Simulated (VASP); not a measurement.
## NaNi₂O₃ (space group P-3m1): computed properties

All values below come from PBEsol GGA, VASP's PBE PAW potentials (set 64) (plane waves; VASP).

space group: P-3m1 (164)
cell: a = b = 2.938 Å, c = 7.556 Å, α = β = 90.00°, γ = 120.00°
volume per atom: 9.41 Å³/atom
band gap (over mesh and band path): none (metal, semimetal or under 0.01 eV)
cell moment: 3.00 μB
density: 5.54 g/cm³

```cif
data_NaNi2O3
_chemical_formula_sum 'Na1 Ni2 O3'
_space_group_name_H-M_alt 'P 1'
_space_group_IT_number 1
_cell_length_a 2.93809
_cell_length_b 2.93809
_cell_length_c 7.55591
_cell_angle_alpha 90.000
_cell_angle_beta 90.000
_cell_angle_gamma 120.000
loop_
_space_group_symop_operation_xyz
  'x, y, z'
loop_
_atom_site_label
_atom_site_type_symbol
_atom_site_fract_x
_atom_site_fract_y
_atom_site_fract_z
_atom_site_occupancy
Na1 Na 0.00000 0.00000 0.00000 1
Ni1 Ni 0.33333 0.66667 0.66097 1
Ni2 Ni 0.66667 0.33333 0.33903 1
O1 O 0.33333 0.66667 0.21179 1
O2 O 0.66667 0.33333 0.78821 1
O3 O 0.00000 0.00000 0.50000 1
```

The run has a spin-polarised start. Other spin orders were not tried in this run.

The structure comes from a computed database's NaNi2O3 entry (P-3m1); how it stands against other phases isn't given here. It was relaxed first, which changed the volume by -7 %. Symmetry was kept, so distortions that lower it aren't found.
